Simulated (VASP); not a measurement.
# Si in VASP: notebook

Runs on Si. Level: PBE. Tasks: single point, relaxation of cell and atoms.

Program: VASP 6.6.1. These are calculated values, not measurements. Logs are shortened: lines on timing, memory, paths and dates and some standing lists are left out, and cuts for length are marked.

### 1 The cell of the first run

The typed cell holds 5 atoms: a = 4.178 Å, b = 4.177 Å, c = 5.100 Å, α = 90.02°, β = 89.99°, γ = 113.15°.

### 2 Single point, PBE

Contents of INCAR:

```
  PREC = Accurate
  ENCUT = 520
  EDIFF = 1E-6
  ISMEAR = 0
  SIGMA = 0.1
  LREAL = F
  LASPH = T
  NELM = 60
  ALGO = Normal
  ISIF = 2
  LWAVE = F
  LCHARG = F
  GGA = PE
  NBANDS = 18
```

Contents of KPOINTS:

```
regular mesh
0
Gamma
  6 6 6
```

Contents of POSCAR:

```
Si
1.0
    2.3018570250     -3.4867597018      0.0035350340
    2.3005354736      3.4859075889     -0.0028385415
   -0.0014660324      0.0033568488      5.0995314918
Si
5
Direct
    0.5242710194     -0.1243023750      0.2537519435
   -0.1243345911      0.5242631177      0.7462847654
   -0.1243261571      0.5244516913      0.2536046231
    0.5242451035     -0.1245028965      0.7463536101
    1.2001446254      0.2000904625      0.0000050580
```

Potentials or basis: VASP PAW PBE potentials, release 64 (Si).

Started as:

```sh
cat potpaw_PBE.64/Si/POTCAR > POTCAR
mpirun -np 1 vasp_std > vasp.out
```

OUTCAR:

```text
PREC = Accurate
   ENCUT = 520
   EDIFF = 1E-6
   ISMEAR = 0
   LREAL = F
   LASPH = T
   NELM = 60
   ISIF = 2
   GGA = PE

 ion  position               nearest neighbor table
   1  0.524  0.876  0.254-   3 2.45   4 2.51   3 2.52   3 2.52   4 2.59   5 2.61   5 2.91   5 2.91

   2  0.876  0.524  0.746-   4 2.45   3 2.51   4 2.52   4 2.52   3 2.59   5 2.61   5 2.91   5 2.91

   3  0.876  0.524  0.254-   1 2.45   2 2.51   1 2.52   1 2.52   2 2.59   5 2.61   5 2.91   5 2.91

   4  0.524  0.875  0.746-   2 2.45   1 2.51   2 2.52   2 2.52   1 2.59   5 2.61   5 2.91   5 2.91

   5  0.200  0.200  0.000-   4 2.61   3 2.61   1 2.61   2 2.61   4 2.91   1 2.91   3 2.91   3 2.91
                             2 2.91   2 2.91   4 2.91   1 2.91

  LATTYP: Found a triclinic cell.
 ALAT       =     4.1766042715
 B/A-ratio  =     1.1019460622
 C/A-ratio  =     1.2209758157
 COS(alpha) =     0.0001362729
 COS(beta)  =     0.0002885724
 COS(gamma) =     0.5506601603

  Lattice vectors:

 A1 = (   2.3005354736,   3.4859075889,  -0.0028385415)
 A2 = (   4.6023924986,  -0.0008521129,   0.0006964925)
 A3 = (   0.0014660324,  -0.0033568488,  -5.0995314918)

Analysis of symmetry for initial positions (statically):
=====================================================================
 Subroutine PRICEL returns:
 Original cell was already a primitive cell.

 Routine SETGRP: Setting up the symmetry group for a
 triclinic supercell.

 Subroutine GETGRP returns: Found  1 space group operations
 (whereof  1 operations were pure point group operations)
 out of a pool of  2 trial point group operations.

The static configuration has the point symmetry C_1 .

Analysis of symmetry for dynamics (positions and initial velocities):
=====================================================================
 Subroutine PRICEL returns:
 Original cell was already a primitive cell.

 Routine SETGRP: Setting up the symmetry group for a
 triclinic supercell.

 Subroutine GETGRP returns: Found  1 space group operations
 (whereof  1 operations were pure point group operations)
 out of a pool of  2 trial point group operations.

The dynamic configuration has the point symmetry C_1 .

 Subroutine INISYM returns: Found  1 space group operations
 (whereof  1 operations are pure point group operations),
 and found     1 'primitive' translations

----------------------------------------------------------------------------------------

                                     Primitive cell

  volume of cell :      81.8245

  direct lattice vectors                    reciprocal lattice vectors
     2.301857025 -3.486759702  0.003535034     0.217251727 -0.143375820  0.000156836
     2.300535474  3.485907589 -0.002838542     0.217304862  0.143458297 -0.000031962
    -0.001466032  0.003356849  5.099531492    -0.000029643  0.000179242  0.196096319

  length of vectors
     4.178043978  4.176604272  5.099532807     0.260297836  0.260387571  0.196096403

  position of ions in fractional coordinates (direct lattice)
     0.524271019  0.875697625  0.253751943
     0.875665409  0.524263118  0.746284765
     0.875673843  0.524451691  0.253604623
     0.524245104  0.875497104  0.746353610
     0.200144625  0.200090463  0.000005058

  ion indices of the primitive-cell ions
   primitive index   ion index
                 1           1
                 2           2
                 3           3
                 4           4
                 5           5

----------------------------------------------------------------------------------------

 KPOINTS: regular mesh

Automatic generation of k-mesh.
 Grid dimensions read from file:
 generate k-points for:    6    6    6

 Generating k-lattice:

  Cartesian coordinates                     Fractional coordinates (reciprocal lattice)
     0.036208621 -0.023895970  0.000026139     0.166666667 -0.000000000  0.000000000
     0.036217477  0.023909716 -0.000005327     0.000000000  0.166666667 -0.000000000
    -0.000004940  0.000029874  0.032682720    -0.000000000  0.000000000  0.166666667

  Length of vectors
     0.043382973  0.043397928  0.032682734

  Shift w.r.t. Gamma in fractional coordinates (k-lattice)
     0.000000000  0.000000000  0.000000000

 Subroutine IBZKPT returns following result:
 ===========================================

 Found    112 irreducible k-points:

 Following reciprocal coordinates:
            Coordinates               Weight
  0.000000  0.000000  0.000000      1.000000
  0.166667 -0.000000  0.000000      2.000000
  0.333333 -0.000000  0.000000      2.000000
  0.500000 -0.000000  0.000000      1.000000
  0.000000  0.166667 -0.000000      2.000000
  0.166667  0.166667  0.000000      2.000000
[... 16 lines left out ...]
  0.333333 -0.000000  0.166667      2.000000
  0.500000  0.000000  0.166667      2.000000
 [... further k-points ...]
   k-points           NKPTS =    112   k-points in BZ     NKDIM =    112   number of bands    NBANDS=     18
   number of dos      NEDOS =    301   number of ions     NIONS =      5
   total plane-waves  NPLWV =  40960
   dimension x,y,z NGX =    32 NGY =   32 NGZ =   40
   dimension x,y,z NGXF=    64 NGYF=   64 NGZF=   80
   ions per type =               5
   NGX,Y,Z   is equivalent  to a cutoff of  12.73, 12.74, 13.04 a.u.
   NGXF,Y,Z  is equivalent  to a cutoff of  25.47, 25.47, 26.08 a.u.
 SYSTEM =  unknown system
   PREC   = accura    normal or accurate (medium, high low for compatibility)
   ISTART =      0    job   : 0-new  1-cont  2-samecut
   ICHARG =      2    charge: 1-file 2-atom 10-const
   ISPIN  =      1    spin polarized calculation?
   LNONCOLLINEAR =      F non collinear calculations
   LSORBIT =      F    spin-orbit coupling
   LASPH  =      T    aspherical Exc in radial PAW
   ENCUT  =  520.0 eV  38.22 Ry    6.18 a.u.   7.77  7.77  9.48*2*pi/ulx,y,z
   NELM   =     60;   NELMIN=  2; NELMDL= -5     # of ELM steps
   EDIFF  = 0.1E-05   stopping-criterion for ELM
   LREAL  =      F    real-space projection
   EDIFFG = 0.1E-04   stopping-criterion for IOM
   NSW    =      0    number of steps for IOM
   IBRION =     -1    ionic relax: 0-MD 1-quasi-New 2-CG
   NFREE  =      0    steps in history (QN), initial steepest desc. (CG)
   ISIF   =      2    stress and relaxation
   ISYM   =      2    0-nonsym 1-usesym 2-fastsym
   POTIM  = 0.5000    time-step for ionic-motion
   TEBEG  =    0.0;   TEEND  =   0.0 temperature during run
   PSTRESS=    0.0 pullay stress
   NELECT =      20.0000    total number of electrons
   NUPDOWN=      -1.0000    fix difference up-down
   EMIN   =  10.00;   EMAX   =-10.00  energy-range for DOS
   EFERMI =   0.00;   METHOD = LEGACY
   ISMEAR =     0;   SIGMA  =   0.10  broadening in eV -4-tet -1-fermi 0-gaus
   EFERMI_NEDOS =   21; number of points for ismear=-14 and -15
   IALGO  =     38    algorithm
   IMIX   =      4    mixing-type and parameters
     AMIX     =   0.40;   BMIX     =  1.00
     AMIX_MAG =   1.60;   BMIX_MAG =  1.00
  volume/ion in A,a.u.               =      16.36       110.44
  Fermi-wavevector in a.u.,A,eV,Ry     =   1.023585  1.934295 14.255172  1.047726
  Thomas-Fermi vector in A             =   2.157326
   LORBIT       =      0    0 simple, 1 ext, 2 COOP (PROOUT), +10 PAW based schemes
   GGA     = PE    functional components
   LHFCALC =     F    Hartree Fock is set to
   AEXX    =    0.0000 exact exchange contribution
   IVDW    =     0    specifies the selected vdW correction
   LEPSILON=     F    determine dielectric tensor
   LRPA    =     F    only Hartree local field effects (RPA)
 non-spin polarized calculation
 Gauss-broadening in eV      SIGMA  =   0.10
  energy-cutoff  :      520.00
  volume of cell :       81.82
 maximum number of plane-waves:      2221
   NGX = 15   NGY = 15   NGZ = 19

 number of electron      20.0000000 magnetization

 Free energy of the ion-electron system (eV)
  ---------------------------------------------------
  ext. energy  EPLUGINS =         0.00000000
  ---------------------------------------------------
  free energy    TOTEN  =       -25.07316237 eV

  energy without entropy =      -25.06408402  energy(sigma->0) =      -25.06862319

 E-fermi :   8.3952     XC(G=0): -10.4826

 val. band max:        8.3912663486   @ k =   0.3333  -0.1667   0.3333
 cond. band min:       8.4372638771   @ k =   0.0000   0.3333   0.5000
 fundamental gap:      0.0459975285
 Fermi energy:         8.3952386013

 k-point     1 :       0.0000    0.0000    0.0000
  band No.  band energies     occupation
      1      -5.2885      2.00000
      2      -0.2447      2.00000
      3       0.9063      2.00000
      4       3.2741      2.00000
      5       4.0641      2.00000
      6       4.4920      2.00000
[... 10 lines left out ...]
     17      11.8541      0.00000
     18      12.3309      0.00000

 k-point     2 :       0.1667   -0.0000    0.0000
  band No.  band energies     occupation
      1      -5.0236      2.00000
      2       0.0133      2.00000
      3       0.7986      2.00000
      4       1.5765      2.00000
      5       3.6814      2.00000
      6       4.7158      2.00000
[... 10 lines left out ...]
     17      12.8119      0.00000
     18      13.5025      0.00000

 k-point     3 :       0.3333   -0.0000    0.0000
  band No.  band energies     occupation
      1      -4.2375      2.00000
      2      -1.0909      2.00000
      3       0.7715      2.00000
      4       1.8220      2.00000
      5       3.1600      2.00000
      6       3.5796      2.00000
[... 10 lines left out ...]
     17      13.8172      0.00000
     18      15.2843      0.00000

 k-point     4 :       0.5000   -0.0000    0.0000
  band No.  band energies     occupation
      1      -3.1704      2.00000
      2      -2.6341      2.00000
      3       1.6908      2.00000
      4       2.4984      2.00000
      5       2.5622      2.00000
      6       2.6771      2.00000
[... 375 lines left out ...]
      4       2.4859      2.00000
      5       3.8675      2.00000
      6       4.5490      2.00000
[... 10 lines left out ...]
     17      12.4049      0.00000
     18      13.1415      0.00000

 k-point    23 :       0.3333   -0.0000    0.1667
  band No.  band energies     occupation
      1      -4.1065      2.00000
      2      -1.0251      2.00000
      3      -0.2159      2.00000
      4       2.5782      2.00000
      5       2.9457      2.00000
      6       3.4888      2.00000
[... 10 lines left out ...]
     17      13.5322      0.00000
     18      14.2458      0.00000

 k-point    24 :       0.5000    0.0000    0.1667
  band No.  band energies     occupation
      1      -3.0252      2.00000
      2      -2.5280      2.00000
      3       0.5928      2.00000
      4       1.4180      2.00000
      5       2.9650      2.00000
      6       3.3014      2.00000
[... 10 lines left out ...]
     17      14.5285      0.00000
     18      14.6610      0.00000

 [... further k-points ...]
[... 5 lines left out ...]
  --------------------------------------------------------------------------------------
  -------------------------------------------------------------------------------------
  Total       -0.0275894     -0.0370693     -0.0177126      0.0086635      0.0020719      0.0021427
  in kB       -0.5402186     -0.7258415     -0.3468243      0.1696369      0.0405685      0.0419555
  external PRESSURE =      -0.5376281 kB  Pullay stress =       0.0000000 kB

 VOLUME and BASIS-vectors are now :
 -----------------------------------------------------------------------------
  energy-cutoff  :      520.00
  volume of cell :       81.82
      direct lattice vectors                 reciprocal lattice vectors
     2.301857025 -3.486759702  0.003535034     0.217251727 -0.143375820  0.000156836
     2.300535474  3.485907589 -0.002838542     0.217304862  0.143458297 -0.000031962
    -0.001466032  0.003356849  5.099531492    -0.000029643  0.000179242  0.196096319

 POSITION                                       TOTAL-FORCE (eV/Angst)
 -----------------------------------------------------------------------------------
      3.22100      1.22545      1.29338         0.000043     -0.001038      0.002415
      3.22065     -1.22320      3.80731        -0.000229      0.000919     -0.002920
      3.22182     -1.22422      1.29487        -0.000393      0.001038      0.004020
      3.21976      1.22649      3.80542         0.000830     -0.001313     -0.003476
      0.92102     -0.00036      0.00017        -0.000251      0.000394     -0.000039
 -----------------------------------------------------------------------------------
    total drift:                                0.000004     -0.000000     -0.000000

  FREE ENERGIE OF THE ION-ELECTRON SYSTEM (eV)
  ---------------------------------------------------
  free  energy   TOTEN  =       -25.0731623658 eV

  energy  without entropy=      -25.0640840178  energy(sigma->0) =      -25.06862319
```

Run time: 1.7 min. Hardware: 1 thread of Intel Xeon Platinum 8259CL at 2.50GHz (Skylake/Cascade Lake), shared host; peak memory 0.25 GiB.

Results:

```yaml
Free_energy: -25.0732 eV
Pressure: -0.1 GPa
Largest_force: 0.004 eV/Å
Band_gap_on_the_k_mesh: zero (band 10 reaches 9.35 eV, above the bottom of band 11 at 6.90 eV)
```

Forces on the atoms (eV/Å):
```
Si   0.000 -0.001  0.002
Si   0.000  0.001 -0.003
Si   0.000  0.001  0.004
Si   0.001 -0.001 -0.003
Si   0.000  0.000  0.000
```

### 3 Relaxation of cell and atoms, PBE

This run uses another cell than the first one, of 23.43 Å³/atom, 1.432 times its volume.

Contents of INCAR:

```
SYSTEM = Si
  PREC = Accurate
  ENCUT = 600
  EDIFF = 1E-6
  ISMEAR = 0
  SIGMA = 0.1
  LREAL = .FALSE.
  LASPH = .TRUE.
  NELM = 60
  ALGO = Normal
  ISIF = 3
  LWAVE = .FALSE.
  LCHARG = .FALSE.
  GGA = PE
  IBRION = 2
  NSW = 90
  EDIFFG = -0.04
```

Contents of KPOINTS:

```
Automatic mesh
0
G
  4 4 4
  0 0 0
```

Contents of POSCAR:

```
Si
1.0
    2.5892356926     -3.8646144193      0.0000000000
    2.5892356926      3.8646144193      0.0000000000
    0.0000000000      0.0000000000      5.8535895811
Si
5
Direct
    0.5000000000      0.0000000000      0.2500000000
    0.0000000000      0.5000000000      0.7500000000
    0.0000000000      0.5000000000      0.2500000000
    0.5000000000      0.0000000000      0.7500000000
    0.0000000000      0.0000000000      0.0000000000
```

Potentials or basis: VASP PAW PBE potentials, release 64 (Si).

Started as:

```sh
cat potpaw_PBE.64/Si/POTCAR > POTCAR
mpirun -np 1 vasp_std > vasp.out
```

Run time: 9.6 min. Hardware: 1 thread of Intel Xeon Platinum 8259CL at 2.50GHz (Skylake/Cascade Lake), shared host; peak memory 0.27 GiB.

The run converged. Its results:

```yaml
Free_energy: -24.4632 eV
Relaxed_volume: 19.24 Å³/atom
Relaxed_cell: a = 4.760 Å, b = 4.760 Å, c = 4.838 Å, α = 90.00°, β = 90.00°, γ = 118.69°
Space_group_after_relaxing_to_0.05_Å: Cmmm (No. 65)
Energy_gained_by_relaxing: 278.0 meV/atom
Ionic_steps: 31
Pressure_after_relaxing: 0.1 GPa
Largest_force_after_relaxing: 0.022 eV/Å
Band_gap_on_the_k_mesh: zero (band 10 reaches 7.72 eV, above the bottom of band 11 at 5.33 eV)
```

Forces on the atoms (eV/Å):
```
Si   0.000  0.000  0.022
Si   0.000  0.000 -0.022
Si   0.000  0.000  0.022
Si   0.000  0.000 -0.022
Si   0.000  0.000  0.000
```

Stress tensor (GPa, compression positive):
```
 0.25  0.00  0.00
 0.00  0.10  0.00
 0.00  0.00 -0.18
```

The path:
| step | energy change (eV) | largest force (eV/Å) | pressure (GPa) | volume (Å³) |
| --- | --- | --- | --- | --- |
| 1 | 0.0000 | 0.0751 | -10.74 | 117.15 |
| 2 | -1.0845 | 0.4850 | 0.57 | 92.45 |
| 3 | -1.0855 | 0.4605 | 0.02 | 93.03 |
| 4 | -1.2462 | 0.3482 | 0.97 | 89.80 |
| 5 | -1.2345 | 0.0511 | 2.72 | 87.85 |
| 6 | -1.2540 | 0.2004 | 1.46 | 89.10 |
| 7 | -1.2541 | 0.1772 | 1.58 | 88.96 |
| 8 | -1.2671 | 0.0090 | -0.56 | 91.30 |
| 9 | -1.2674 | 0.0280 | -0.27 | 90.96 |
| 10 | -1.2724 | 0.0298 | 0.02 | 91.04 |
| 11 | -1.2732 | 0.0663 | 0.19 | 91.09 |
| 12 | -1.2746 | 0.0615 | -0.01 | 91.44 |
| 13 | -1.2772 | 0.0678 | -0.38 | 92.30 |
| 14 | -1.2930 | 0.0355 | -0.88 | 94.01 |
| 15 | -1.3357 | 0.0869 | -1.66 | 97.42 |
| 16 | -1.0900 | 1.4706 | -2.58 | 104.14 |
| 17 | -1.3382 | 0.1318 | -1.80 | 97.87 |
| 18 | -1.3388 | 0.1669 | -1.87 | 98.19 |
| 19 | -1.3389 | 0.1694 | -1.88 | 98.22 |
| 20 | -1.3394 | 0.1769 | -1.89 | 98.30 |
| 21 | -1.3401 | 0.1914 | -1.91 | 98.47 |
| 22 | -1.3408 | 0.2240 | -1.97 | 98.79 |
| 23 | -1.3416 | 0.2236 | -1.96 | 98.76 |
| 24 | -1.3438 | 0.2230 | -1.91 | 98.69 |
| 25 | -1.3482 | 0.2218 | -1.83 | 98.53 |
| 26 | -1.3565 | 0.2209 | -1.68 | 98.21 |
| 27 | -1.3713 | 0.2248 | -1.29 | 97.57 |
| 28 | -1.3855 | 0.2361 | 0.04 | 96.30 |
| 29 | -1.3856 | 0.2380 | 0.14 | 96.19 |
| 30 | -1.3879 | 0.1714 | 0.11 | 96.19 |
| 31 | -1.3901 | 0.0219 | 0.06 | 96.19 |

Final structure:
```
Si
1.0
     2.42726   -4.09518    0.00000
     2.42726    4.09518    0.00000
     0.00000    0.00000    4.83833
Si
5
Direct
  0.50000 0.00000 0.24773
  0.00000 0.50000 0.75227
  0.00000 0.50000 0.24773
  0.50000 0.00000 0.75227
  0.00000 0.00000 0.00000
```

Levels at points of the mesh, in eV from the Fermi level:
```csv
k point,band 7,band 8,band 9,band 10,band 11,band 12,band 13,band 14
"(0.00, 0.00, 0.00)",-3.42,-2.47,-1.53,-1.43,0.94,1.57,1.91,1.95
"(0.50, 0.00, 0.00)",-4.07,-4.03,0.01,0.80,0.81,1.47,1.73,3.09
"(0.50, 0.50, 0.00)",-3.05,-1.88,-0.82,-0.11,0.00,1.24,2.39,2.51
"(0.00, 0.00, 0.50)",-3.70,-2.35,-2.03,-1.00,-0.86,0.74,1.10,2.23
"(0.50, 0.00, 0.50)",-2.35,-1.09,0.90,0.95,1.31,1.38,3.23,3.24
"(0.50, 0.50, 0.50)",-4.17,-3.59,0.98,1.06,2.00,2.83,3.35,3.57
```

Caveat: the k points lie up to 0.38 Å⁻¹ apart in the final cell; the volume moved by over 15 % at a fixed basis, so the end points are rough.

### 4 Single point, PBE

This run uses another cell than the first one, of 16.45 Å³/atom, 1.005 times its volume.

Contents of INCAR:

```
SYSTEM = Si
PREC = Accurate ; ENCUT = 520
EDIFF = 1E-7 ; ISMEAR = 0
SIGMA = 0.1 ; LREAL = .FALSE.
LASPH = .TRUE. ; NELM = 100
ALGO = Normal ; ISIF = 2
LWAVE = .FALSE. ; LCHARG = .FALSE.
GGA = PE ; NBANDS = 18
```

Contents of KPOINTS:

```
Automatic mesh
0
G
  10 10 8
  0 0 0
```

Contents of POSCAR:

```
Si
1.0
    2.3168135665     -3.5174499959      0.0000000000
    2.3168135665      3.5174499959      0.0000000000
    0.0000000000      0.0000000000      5.0458071167
Si
5
Direct
    0.8238878479      0.1761121521      0.2543820315
    0.1761121521      0.8238878479      0.7456179685
    0.1761121521      0.8238878479      0.2543820315
    0.8238878479      0.1761121521      0.7456179685
    0.5000000000      0.5000000000      0.0000000000
```

Started as:

```sh
cat potpaw_PBE.64/Si/POTCAR > POTCAR
mpirun -np 1 vasp_std > vasp.out
```

Run time: 2.2 min. Hardware: 1 thread of Intel Xeon Platinum 8259CL at 2.50GHz (Skylake/Cascade Lake), shared host; peak memory 0.29 GiB.

Results (log left out):

* Free energy: -25.0426 eV
* Pressure: 0.0 GPa
* Band gap on the k mesh: zero (band 10 reaches 9.59 eV, above the bottom of band 11 at 6.76 eV)

Levels at points of the mesh, in eV from the Fermi level:
```
           k point  band 7  band 8  band 9  band 10  band 11  band 12  band 13  band 14
(0.00, 0.00, 0.00)   -2.65   -2.35   -1.65    -0.48    -0.38    -0.10     1.19     2.73
(0.50, 0.00, 0.00)   -5.16   -3.29   -1.13     0.64     0.73     1.06     2.96     3.04
(0.50, 0.50, 0.00)   -5.01   -3.43   -1.96    -1.44     0.47     0.69     3.40     4.61
(0.00, 0.00, 0.50)   -2.74   -2.36   -2.27    -1.48    -1.40    -1.39    -0.31     0.78
(0.50, 0.00, 0.50)   -3.27   -2.28    0.42     0.79     1.17     2.15     2.63     3.39
(0.50, 0.50, 0.50)   -4.17   -3.71    0.59     1.12     1.80     2.61     3.83     3.96
```

### 5 The runs side by side

```csv
task,cell,k mesh,cutoff (eV),gap on the mesh (eV),pressure (GPa)
single point,"a = 4.178, b = 4.177, c = 5.100 Å, angles 90.0, 90.0, 113.1°, 5 atoms",6 × 6 × 6,520,none,-0.1
relaxation of cell and atoms,"relaxed from a = 4.652, b = 4.652, c = 5.854 Å, angles 90.0, 90.0, 112.4°, 5 atoms",4 × 4 × 4,600,none,0.1
single point,"a = 4.212, b = 4.212, c = 5.046 Å, angles 90.0, 90.0, 113.3°, 5 atoms",10 × 10 × 8,520,none,0.0
```

Alike in all rows: level PBE; potentials or basis VASP PAW PBE potentials, release 64 (Si); no spin polarisation; smearing gaussian 0.1 eV.

Caveats: some runs use coarse meshes; the volume moved by over 15 % at a fixed basis, so the end points are rough (some runs).

Total energies depend on the potentials used, so only differences within one code and one set of settings carry meaning.
